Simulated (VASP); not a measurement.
# SnH2 (Fm-3m): band edges, masses and strain, part 2 of 3

Aim: the gap of SnH2, the masses at its band edges and their response to strain. The cell is generated by rule, not measured, and may not be a known phase.

VASP 6.6.1, plane waves and PAW; the level of theory is named at each step.

So far. Step 3 (Bands on a dense mesh): At -7.1 GPa the cell is away from the equilibrium volume of this level: left free, it would shrink.

The structure was built from a prototype and need not be the compound's stable phase.

### 4. Bands with spin-orbit coupling

This step: PBEsol, spin-orbit coupling; plane waves and PAW (Sn_d, H); invented cell (VASP 6.6.1).

Spin-orbit coupling can split and shift the band edges, more so for heavy elements, so the bands are solved again with spinors.

The input, INCAR:

```
SYSTEM = SnH2
PREC = Accurate
ENCUT = 400
EDIFF = 1E-06
NELM = 100
ISMEAR = 0
SIGMA = 0.02
LREAL = .FALSE.
ALGO = Normal
GGA = PS
LNONCOLLINEAR = .TRUE.
MAGMOM = 0 0 0 0 0 0 0 0 0
NBANDS = 28
GGA_COMPAT = .FALSE.
LASPH = .TRUE.
LSORBIT = .TRUE.
LORBIT = 11
LWAVE = .FALSE.
LCHARG = .FALSE.
KPAR = 4
ISIF = 2
```

The input, POSCAR:

```
SnH2
1.0
    0.0000000000      2.8220900000      2.8220900000
    2.8220900000      0.0000000000      2.8220900000
    2.8220900000      2.8220900000      0.0000000000
Sn H
1 2
Direct
    0.0000000000      0.0000000000      0.0000000000
    0.2500000000      0.2500000000      0.2500000000
    0.7500000000      0.7500000000      0.7500000000
```

The input, KPOINTS:

```
Automatic mesh
0
Gamma
8 8 8
0 0 0
```

The input, KPOINTS_OPT:

```
Line mode
16
Line-mode
Reciprocal
  0.00000000   0.00000000   0.00000000 GAMMA
  0.50000000   0.00000000   0.50000000 X

  0.50000000   0.00000000   0.50000000 X
  0.50000000   0.25000000   0.75000000 W

  0.50000000   0.25000000   0.75000000 W
  0.37500000   0.37500000   0.75000000 K

  0.37500000   0.37500000   0.75000000 K
  0.00000000   0.00000000   0.00000000 GAMMA

  0.00000000   0.00000000   0.00000000 GAMMA
  0.50000000   0.50000000   0.50000000 L

  0.50000000   0.50000000   0.50000000 L
  0.62500000   0.25000000   0.62500000 U

  0.62500000   0.25000000   0.62500000 U
  0.50000000   0.25000000   0.75000000 W

  0.50000000   0.25000000   0.75000000 W
  0.50000000   0.50000000   0.50000000 L

  0.50000000   0.50000000   0.50000000 L
  0.37500000   0.37500000   0.75000000 K

  0.62500000   0.25000000   0.62500000 U
  0.50000000   0.00000000   0.50000000 X
```

The projector-augmented-wave data sets are Sn_d and H (PBE family, release 64).

Started as:

```console
mpirun -np 4 vasp_ncl
```

Output:

```text
[... set-up lines as in an earlier step ...]
 entering main loop
       N       E                     dE             d eps       ncg     rms          rms(c)
DAV:   1     0.120886427406E+03    0.12089E+03   -0.64526E+03  1644   0.126E+03
DAV:   2     0.629078988415E+01   -0.11460E+03   -0.10931E+03  1632   0.363E+02
DAV:   3    -0.900267778032E+01   -0.15293E+02   -0.15068E+02  1980   0.120E+02
DAV:   4    -0.959892858182E+01   -0.59625E+00   -0.59501E+00  1880   0.259E+01
DAV:   5    -0.961891447667E+01   -0.19986E-01   -0.19985E-01  2352   0.451E+00    0.306E+00
DAV:   6    -0.930035706481E+01    0.31856E+00   -0.15596E-01  2088   0.488E+00    0.141E+00
DAV:   7    -0.925042506444E+01    0.49932E-01   -0.18162E-01  1956   0.288E+00    0.496E-01
DAV:   8    -0.925068399076E+01   -0.25893E-03   -0.18460E-02  1856   0.127E+00    0.289E-01
DAV:   9    -0.925209485823E+01   -0.14109E-02   -0.27072E-03  2156   0.691E-01    0.102E-01
DAV:  10    -0.925188440506E+01    0.21045E-03   -0.11879E-03  2056   0.445E-01    0.449E-02
DAV:  11    -0.925184370350E+01    0.40702E-04   -0.16685E-04  2096   0.119E-01    0.111E-02
DAV:  12    -0.925184973324E+01   -0.60297E-05   -0.24533E-05  1740   0.315E-02    0.842E-03
DAV:  13    -0.925184979521E+01   -0.61972E-07   -0.18118E-06  1540   0.102E-02
   1 F= -.92518498E+01 E0= -.92513385E+01  d E =-.102266E-02  mag=     0.0000     0.0000    -0.0000
 Start KPOINTS_OPT (optional k-point list driver)
k-point batch [1-29\160]
       N       E                     dE             ncg
DAV:   1    -0.134496492361E+04   -0.11093E+05     1668
DAV:   2    -0.463005951621E+04   -0.32851E+04     1660
DAV:   3    -0.507302221101E+04   -0.44296E+03     2044
DAV:   4    -0.508911400257E+04   -0.16092E+02     1888
DAV:   5    -0.508964763761E+04   -0.53364E+00     2436
DAV:   6    -0.508965348710E+04   -0.58495E-02     1944
DAV:   7    -0.508965368550E+04   -0.19839E-03     2492
DAV:   8    -0.508965368797E+04   -0.24768E-05     1652
DAV:   9    -0.508965368810E+04   -0.13250E-06     1288
[...]
k-point batch [146-160\160]
       N       E                     dE             ncg
DAV:   1     0.559855677114E+04   -0.81483E+04      860
DAV:   2     0.390898294950E+04   -0.16896E+04      888
DAV:   3     0.369089393428E+04   -0.21809E+03     1064
DAV:   4     0.368327261842E+04   -0.76213E+01      940
DAV:   5     0.368301962824E+04   -0.25299E+00     1312
DAV:   6     0.368301784336E+04   -0.17849E-02      964
DAV:   7     0.368301776141E+04   -0.81949E-04     1320
DAV:   8     0.368301776055E+04   -0.86681E-06      780
```

The job ended after 33 s (4 MPI ranks of Intel Xeon 6975P-C (Granite Rapids), shared host; peak memory 1.1 GiB; 2.2 min of CPU time).

Parts of OUTCAR (step 4):

```text
The static configuration has the point symmetry O_h .

 Found     29 irreducible k-points:

   k-points           NKPTS =     29   k-points in BZ     NKDIM =     29   number of bands    NBANDS=     28

   NELECT =      16.0000    total number of electrons

 E-fermi :   4.1860

 k-point     1 :       0.0000    0.0000    0.0000
  band No.  band energies     occupation
    ...
     10     -17.0895      1.00000
     11      -6.0972      1.00000
     12      -6.0972      1.00000
     13       3.6066      1.00000
     14       3.6066      1.00000
     15       7.2991      0.00000
     16       7.2991      0.00000
     17       7.7015      0.00000
     18       7.7015      0.00000
     19       8.1170      0.00000
    ...

 k-point     2 :       0.1250    0.0000    0.0000
  band No.  band energies     occupation
    ...
     10     -17.0870      1.00000
     11      -5.8875      1.00000
     12      -5.8875      1.00000
     13       3.2865      1.00000
     14       3.2865      1.00000
     15       5.6407      0.00000
     16       5.6407      0.00000
     17       7.3293      0.00000
     18       7.3293      0.00000
     19       7.8434      0.00000
    ...

  Total       -2.0943035     -2.0943035     -2.0943035      0.0000000     -0.0000000     -0.0000000
  in kB      -74.6461850    -74.6461850    -74.6461850      0.0000000     -0.0000000     -0.0000000
  external PRESSURE =     -74.6461850 kB  Pullay stress =       0.0000000 kB

 POSITION                                       TOTAL-FORCE (eV/Angst)
 -----------------------------------------------------------------------------------
      0.00000      0.00000      0.00000        -0.000000      0.000000      0.000000
      1.41105      1.41105      1.41105         0.000000      0.000000      0.000000
      4.23314      4.23314      4.23314        -0.000000     -0.000000     -0.000000
 -----------------------------------------------------------------------------------
    total drift:                               -0.000000     -0.000000      0.000000

  FREE ENERGIE OF THE ION-ELECTRON SYSTEM (eV)
  ---------------------------------------------------
  free  energy   TOTEN  =        -9.2518497952 eV

  energy  without entropy=       -9.2508271304  energy(sigma->0) =       -9.25133846

 Spin-Orbit-Coupling matrix elements
 Ion:    1  E_soc:     -0.0852622
 Ion:    2  E_soc:      0.0000000
 Ion:    3  E_soc:      0.0000000

 total charge
# of ion       s       p       d       tot
------------------------------------------
    1        1.358   0.646   9.983  11.987
    2        0.450   0.005   0.000   0.455
    3        0.450   0.005   0.000   0.455
--------------------------------------------------
tot          2.258   0.657   9.983  12.898

 magnetization (x)
# of ion       s       p       d       tot
------------------------------------------
    1       -0.000   0.000   0.000  -0.000
    2        0.000   0.000   0.000   0.000
    3        0.000   0.000   0.000   0.000
--------------------------------------------------
tot          0.000   0.000   0.000   0.000

 magnetization (y)
# of ion       s       p       d       tot
------------------------------------------
    1       -0.000   0.000   0.000  -0.000
    2        0.000   0.000   0.000   0.000
    3        0.000   0.000   0.000   0.000
--------------------------------------------------
tot         -0.000   0.000   0.000  -0.000

 magnetization (z)
# of ion       s       p       d       tot
------------------------------------------
    1       -0.000  -0.000   0.000  -0.000
    2       -0.000   0.000   0.000  -0.000
    3       -0.000   0.000   0.000  -0.000
--------------------------------------------------
tot         -0.000  -0.000   0.000  -0.000

[... 7 parts as in an earlier step ...]

[... 5 further parts left out ...]
```

LASPH is on here and off in scalar runs of this session, so a comparison with those holds both changes.

This step gave:

* SCF cycles: 13
* bands: 28
* irreducible k-points: 29
* free energy (TOTEN): -9.252 eV
* energy at zero smearing: -9.251 eV
* Fermi energy: 4.186 eV
* pressure: -7.465 GPa

The spin moment in the PAW sphere vanishes on all atoms.

On-site spin-orbit energy by atom:

| atom | on-site spin-orbit energy (eV) |
| --- | --- |
| Sn1 | -0.0853 |
| H2 | 0.0000 |
| H3 | 0.0000 |

Electronic bands along the path, in eV, zero at the Fermi level; # counts the bands kept:

| point | #3 | #4 | #5 | #6 | #7 | #8 | #9 | #10 |
| --- | --- | --- | --- | --- | --- | --- | --- | --- |
| Γ | -0.58 | -0.58 | 3.11 | 3.11 | 3.52 | 3.52 | 3.93 | 3.93 |
| 0.47 of the way | -1.39 | -1.39 | -0.88 | -0.88 | 1.54 | 1.54 | 1.93 | 1.93 |
| X | -5.71 | -5.71 | -2.12 | -2.12 | 0.28 | 0.28 | 0.62 | 0.62 |
| 0.47 of the way | -5.45 | -5.45 | -3.10 | -3.10 | -0.10 | -0.10 | 1.83 | 1.83 |
| W | -4.60 | -4.60 | -4.49 | -4.49 | -0.57 | -0.57 | 4.47 | 4.47 |
| 0.53 of the way | -4.99 | -4.99 | -3.86 | -3.86 | -0.09 | -0.09 | 2.85 | 2.85 |
| K | -5.12 | -5.12 | -3.63 | -3.63 | 0.95 | 0.95 | 1.41 | 1.41 |
| 0.47 of the way | -2.63 | -2.63 | -1.80 | -1.80 | 2.81 | 2.81 | 3.48 | 3.48 |
| Γ | -0.58 | -0.58 | 3.11 | 3.11 | 3.52 | 3.52 | 3.93 | 3.93 |
| 0.53 of the way | -2.67 | -2.67 | 0.29 | 0.29 | 2.64 | 2.64 | 3.12 | 3.12 |
| L | -5.56 | -5.56 | 0.08 | 0.08 | 2.22 | 2.22 | 2.70 | 2.70 |
| 0.53 of the way | -5.20 | -5.20 | -2.19 | -2.19 | 1.69 | 1.69 | 2.31 | 2.31 |
| U | -5.12 | -5.12 | -3.63 | -3.63 | 0.95 | 0.95 | 1.41 | 1.41 |
| 0.47 of the way | -4.99 | -4.99 | -3.86 | -3.86 | -0.09 | -0.09 | 2.85 | 2.85 |
| W | -4.60 | -4.60 | -4.49 | -4.49 | -0.57 | -0.57 | 4.47 | 4.47 |
| 0.53 of the way | -5.19 | -5.19 | -2.19 | -2.19 | 1.09 | 1.09 | 3.64 | 3.64 |
| L | -5.56 | -5.56 | 0.08 | 0.08 | 2.22 | 2.22 | 2.70 | 2.70 |
| 0.47 of the way | -5.28 | -5.28 | -1.82 | -1.82 | 1.82 | 1.82 | 2.49 | 2.49 |
| K | -5.12 | -5.12 | -3.63 | -3.63 | 0.95 | 0.95 | 1.41 | 1.41 |
| jump to U | -5.12 | -5.12 | -3.63 | -3.63 | 0.95 | 0.95 | 1.41 | 1.41 |
| 0.47 of the way | -5.54 | -5.54 | -2.86 | -2.86 | 0.54 | 0.54 | 0.91 | 0.91 |
| X | -5.71 | -5.71 | -2.12 | -2.12 | 0.28 | 0.28 | 0.62 | 0.62 |

Of the projections kept (Sn, H), the largest for each band there; the rest of the weight can lie on other orbitals:

| point | #3 | #4 | #5 | #6 | #7 | #8 | #9 | #10 |
| --- | --- | --- | --- | --- | --- | --- | --- | --- |
| Γ | H 1.00 | H 1.00 | Sn 1.00 | Sn 1.00 | Sn 0.59 | Sn 0.59 | Sn 1.00 | Sn 1.00 |
| X | H 0.51 | H 0.51 | H 0.85 | H 0.85 | Sn 0.98 | Sn 0.98 | Sn 0.98 | Sn 0.98 |
| W | H 0.54 | H 0.54 | H 0.55 | H 0.55 | Sn 0.97 | Sn 0.97 | Sn 0.64 | Sn 0.64 |
| K | H 0.52 | H 0.52 | Sn 0.55 | Sn 0.55 | Sn 0.96 | Sn 0.96 | Sn 0.64 | Sn 0.64 |
| Γ | H 1.00 | H 1.00 | Sn 1.00 | Sn 1.00 | Sn 0.59 | Sn 0.59 | Sn 1.00 | Sn 1.00 |
| L | Sn 0.53 | Sn 0.53 | H 0.51 | H 0.51 | Sn 0.98 | Sn 0.98 | Sn 0.99 | Sn 0.99 |

### 5. Orbitals for bands with HSE06, ENCUT 400

This step: PBE; plane waves and PAW (Sn_d, H); invented cell (VASP 6.6.1).

The hybrid starts from PBE orbitals, which saves many expensive cycles.

The input, INCAR:

```
SYSTEM = SnH2
PREC = Accurate
ENCUT = 400
EDIFF = 1E-05
NELM = 100
ISMEAR = 0
SIGMA = 0.02
LREAL = .FALSE.
ALGO = Normal
GGA = PE
NBANDS = 14
LORBIT = 11
LWAVE = .TRUE.
LCHARG = .FALSE.
KPAR = 4
```

POSCAR is that of step 4.

The input, KPOINTS:

```
Automatic mesh
0
Gamma
4 4 4
0 0 0
```

Started as:

```console
mpirun -np 4 vasp_std
```

Output:

```text
[banner, memory and clock lines left out]
running    4 mpi-ranks, on    1 nodes
 distrk:  each k-point on    1 cores,    4 groups
 distr:  one band on    1 cores,    1 groups

 POSCAR found type information on POSCAR SnH
 POSCAR found :  2 types and       3 ions
 LDA part: xc-table for (Slater+PW92), standard interpolation
 POSCAR, INCAR and KPOINTS ok, starting setup
 FFT: planning ... GRIDC
 FFT: planning ... GRID_SOFT
 FFT: planning ... GRID
 WAVECAR not read
 entering main loop
       N       E                     dE             d eps       ncg     rms          rms(c)
DAV:   1     0.795563629933E+02    0.79556E+02   -0.65663E+03   230   0.114E+03
DAV:   2    -0.309788557965E+01   -0.82654E+02   -0.78638E+02   236   0.293E+02
DAV:   3    -0.927602072132E+01   -0.61781E+01   -0.61492E+01   290   0.751E+01
DAV:   4    -0.942334428853E+01   -0.14732E+00   -0.14731E+00   254   0.131E+01
DAV:   5    -0.942956052446E+01   -0.62162E-02   -0.62162E-02   336   0.233E+00    0.341E+00
DAV:   6    -0.905225344242E+01    0.37731E+00   -0.23058E-01   284   0.480E+00    0.152E+00
DAV:   7    -0.897964484908E+01    0.72609E-01   -0.18283E-01   266   0.271E+00    0.321E-01
DAV:   8    -0.898340045546E+01   -0.37556E-02   -0.26220E-02   272   0.182E+00    0.124E-01
DAV:   9    -0.898381661817E+01   -0.41616E-03   -0.76324E-04   284   0.277E-01    0.653E-02
DAV:  10    -0.898390741342E+01   -0.90795E-04   -0.22266E-04   248   0.170E-01    0.245E-02
DAV:  11    -0.898392156411E+01   -0.14151E-04   -0.34051E-05   268   0.650E-02    0.115E-02
DAV:  12    -0.898391851958E+01    0.30445E-05   -0.40181E-06   154   0.251E-02
   1 F= -.89839185E+01 E0= -.89832482E+01  d E =-.134066E-02
 writing wavefunctions
```

It took 1.6 s on 4 MPI ranks; peak memory 0.55 GiB; 4.3 s of CPU time.

From OUTCAR (step 5):

```text
   k-points           NKPTS =      8   k-points in BZ     NKDIM =      8   number of bands    NBANDS=     14

   NELECT =      16.0000    total number of electrons

 E-fermi :   4.6015

 k-point     1 :       0.0000    0.0000    0.0000
  band No.  band energies     occupation
    ...
      3     -17.5461      2.00000
      4     -17.5403      2.00000
      5     -17.5403      2.00000
      6      -5.9469      2.00000
      7       3.6007      2.00000
      8       7.7182      0.00000
      9       8.0160      0.00000
     10       8.0160      0.00000
     11       8.0160      0.00000
     12      11.8812      0.00000
    ...

  Total       -1.5654689     -1.5654689     -1.5654689      0.0000000     -0.0000000     -0.0000000
  in kB      -55.7972062    -55.7972062    -55.7972062      0.0000000     -0.0000000     -0.0000000
  external PRESSURE =     -55.7972062 kB  Pullay stress =       0.0000000 kB

 POSITION                                       TOTAL-FORCE (eV/Angst)
 -----------------------------------------------------------------------------------
      0.00000      0.00000      0.00000         0.000000      0.000000      0.000000
      1.41105      1.41105      1.41105         0.000000      0.000000      0.000000
      4.23314      4.23314      4.23314        -0.000000     -0.000000     -0.000000
 -----------------------------------------------------------------------------------
    total drift:                               -0.000000     -0.000000      0.000000

  FREE ENERGIE OF THE ION-ELECTRON SYSTEM (eV)
  ---------------------------------------------------
  free  energy   TOTEN  =        -8.9839185196 eV

  energy  without entropy=       -8.9825778619  energy(sigma->0) =       -8.98324819

[... 6 parts as in an earlier step ...]

[... 10 further parts left out ...]
```

The k-mesh is coarse for a metal.

Numbers from this step:

| Property | Result |
| --- | --- |
| SCF cycles | 12 |
| bands | 14 |
| irreducible k-points | 8 |
| free energy (TOTEN) | -8.984 eV |
| energy at zero smearing | -8.983 eV |
| Fermi energy | 4.601 eV |
| pressure | -5.580 GPa |

The run ends at a pressure of -5.58 GPa.

(Part 2 of 3 ends here.)

[Lines on the potential files, build, host, timing and source positions are cut from VASP's logs without a mark.]

[Logs are printed without paths, hosts, clocks, repeated set-up lines and the standing remarks that a program may print on its own settings, such as how far it seeks lower states.]

[Hosts, paths, dates, database ids (printed as entryN), source tags and the programs' standing remarks are cut or masked in the printed files.]

[In band tables of VASP the shares of atoms and orbitals are scaled to a sum of 1 inside the atoms' spheres.]
